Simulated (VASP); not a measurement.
These are r2SCAN meta-GGA, VASP's PBE PAW potentials (set 64) (plane waves; VASP) values and carry that method's errors.

A VASP calculation is set up with these files.

**POSCAR**
```
Si3N4
1
    7.6045400000     0.0000000000     0.0000000000
   -3.8022700000     6.5857250000     0.0000000000
    0.0000000000     0.0000000000     2.9052000000
Si N
6 8
Direct
  0.2308880000   0.8307230000   0.7451250000
  0.7605250000   0.1772990000   0.2397850000
  0.4012550000   0.2231980000   0.2502350000
  0.5944520000   0.7703610000   0.7429810000
  0.1818310000   0.4128560000   0.7413510000
  0.8254040000   0.5952190000   0.2226550000
  0.3339500000   0.6737860000   0.7591980000
  0.6577730000   0.3217170000   0.2510980000
  0.9716180000   0.6673300000   0.7573580000
  0.0444450000   0.3364560000   0.2590870000
  0.3008410000   0.9666710000   0.2444050000
  0.7014640000   0.0282610000   0.7842640000
  0.3327710000   0.2975360000   0.7682570000
  0.6627840000   0.6985870000   0.2342030000
```

INCAR:
```
# general
SYSTEM   =  Si3N4
PREC     =  Accurate
ENCUT    =  400   # plane-wave cut-off (eV)
LREAL    =  Auto
LASPH    =  .TRUE.

# electronic loop
EDIFF    =  1E-6
NELM     =  100   # most electronic steps
ALGO     =  Normal
LMIXTAU  =  .TRUE.

# smearing
ISMEAR   =  0
SIGMA    =  0.02

# functional
METAGGA  =  R2SCAN

# ions
ISIF     =  2   # forces and stress, cell fixed

# output
LWAVE    =  .FALSE.
LCHARG   =  .FALSE.
```

KPOINTS:
```
Regular mesh
0
G
 3 3 7
0 0 0
```

POTCAR, in this order: Si N (PBE.64 set). Program: vasp_std.

The run wrote:

### OSZICAR
```
       N       E                     dE             d eps       ncg     rms          rms(c)
DAV:   1     0.235835186076E+03    0.23584E+03   -0.28554E+04  2560   0.124E+03
DAV:   2    -0.155426925432E+03   -0.39126E+03   -0.37689E+03  3336   0.279E+02
DAV:   3    -0.176365486072E+03   -0.20939E+02   -0.20833E+02  3072   0.737E+01
DAV:   4    -0.176722487875E+03   -0.35700E+00   -0.35597E+00  3208   0.100E+01
DAV:   5    -0.176730136943E+03   -0.76491E-02   -0.76458E-02  2984   0.143E+00    0.308E+01
DAV:   6    -0.149280483059E+03    0.27450E+02   -0.54593E+01  2984   0.306E+01    0.172E+01
DAV:   7    -0.140845440081E+03    0.84350E+01   -0.26194E+00  3096   0.921E+00    0.707E+00
DAV:   8    -0.146908183835E+03   -0.60627E+01   -0.51221E+00  2960   0.103E+01    0.400E+00
DAV:   9    -0.142356086806E+03    0.45521E+01   -0.17375E+00  2904   0.708E+00    0.389E-01
DAV:  10    -0.142953776084E+03   -0.59769E+00   -0.62844E-01  2928   0.505E+00    0.587E-01
DAV:  11    -0.142923111586E+03    0.30664E-01   -0.30147E-02  3032   0.129E+00    0.546E-01
DAV:  12    -0.142924706097E+03   -0.15945E-02   -0.15613E-02  2904   0.704E-01    0.330E-01
DAV:  13    -0.142960068266E+03   -0.35362E-01   -0.33102E-02  2784   0.112E+00    0.128E-01
DAV:  14    -0.142975711158E+03   -0.15643E-01   -0.73181E-03  2832   0.663E-01    0.108E-01
DAV:  15    -0.142976996672E+03   -0.12855E-02   -0.34214E-04  3048   0.144E-01    0.837E-02
DAV:  16    -0.142976884068E+03    0.11260E-03   -0.95756E-05  2992   0.801E-02    0.414E-02
DAV:  17    -0.142977214237E+03   -0.33017E-03   -0.13040E-04  2960   0.911E-02    0.184E-02
DAV:  18    -0.142977255280E+03   -0.41042E-04   -0.20719E-05  3056   0.383E-02    0.165E-02
DAV:  19    -0.142977256642E+03   -0.13623E-05   -0.18463E-06  2032   0.990E-03    0.800E-03
DAV:  20    -0.142977252357E+03    0.42852E-05   -0.11914E-06  2032   0.827E-03    0.268E-03
DAV:  21    -0.142977258808E+03   -0.64509E-05   -0.17051E-06  2008   0.947E-03    0.152E-03
DAV:  22    -0.142977258613E+03    0.19449E-06   -0.23550E-07  1960   0.319E-03
   1 F= -.14297726E+03 E0= -.14297726E+03  d E =-.360361E-29
```

### OUTCAR
```
------------------------ aborting loop because EDIFF is reached ----------------------------------------
  FORCE on cell =-STRESS in cart. coord.  units (eV):
  Direction    XX          YY          ZZ          XY          YZ          ZX
  --------------------------------------------------------------------------------------
  Total       -3.4576919     -1.8229260     -0.9019860     -2.2628620      0.8854055      0.7429626
  in kB      -38.0753842    -20.0736826     -9.9324825    -24.9181660      9.7499014      8.1813492
  external PRESSURE =     -22.6938498 kB  Pullay stress =       0.0000000 kB
  volume of cell :      145.50
      direct lattice vectors                 reciprocal lattice vectors
     7.604540000  0.000000000  0.000000000     0.131500393  0.075921785  0.000000000
    -3.802270000  6.585725000  0.000000000     0.000000000  0.151843571  0.000000000
     0.000000000  0.000000000  2.905200000     0.000000000  0.000000000  0.344210381
 POSITION                                       TOTAL-FORCE (eV/Angst)
 -----------------------------------------------------------------------------------
     -1.40284      5.47091      2.16474         0.948053     -1.492617      0.054893
      5.10930      1.16764      0.69662         3.906257     -0.504070      2.711891
      2.20270      1.46992      0.72698        -0.732029      1.037916      1.172020
      1.59141      5.07339      2.15851        -0.938767     -0.001995     -0.285444
     -0.18705      2.71896      2.15377         0.294691     -0.219193      1.668021
      4.01363      3.91995      0.64686        -1.062035     -1.114389      2.543584
     -0.02238      4.43737      2.20562         0.687080     -0.199861     -0.406896
      3.77881      2.11874      0.72949        -0.397833      3.323566     -0.086954
      4.85134      4.39485      2.20028        -0.700006      0.075493     -2.416459
     -0.94131      2.21581      0.75270        -2.635169     -1.327642     -1.428100
     -1.38779      6.36623      0.71005        -0.576394      0.328772      0.369126
      5.22686      0.18612      2.27844        -0.135900      0.546720     -3.228044
      1.39926      1.95949      2.23194        -0.352329      0.153915     -1.668279
      2.38395      4.60070      0.68041         1.694381     -0.606614      1.000643
 -----------------------------------------------------------------------------------
    total drift:                                0.001090      0.006418     -0.003392
  FREE ENERGIE OF THE ION-ELECTRON SYSTEM (eV)
  ---------------------------------------------------
  free  energy   TOTEN  =      -142.9772586133 eV

  energy  without entropy=     -142.9772586133  energy(sigma->0) =     -142.97725861
```
(Selected blocks of OUTCAR.)

At this cut-off the stress carries a Pulay error, which pulls relaxed volumes low.

The structure is a computed database's Si3N4 entry (space group 176) with its atoms displaced off their equilibrium sites, which breaks all symmetry and causes the large forces; the energy and stress are those of this distorted cell, not of the equilibrium crystal. How the entry stands against other phases isn't given here. The cell was not relaxed at this level. The run is one of a series of settings (GGA removed, LMIXTAU = .TRUE., METAGGA = R2SCAN against the base run), some of them coarse on purpose.
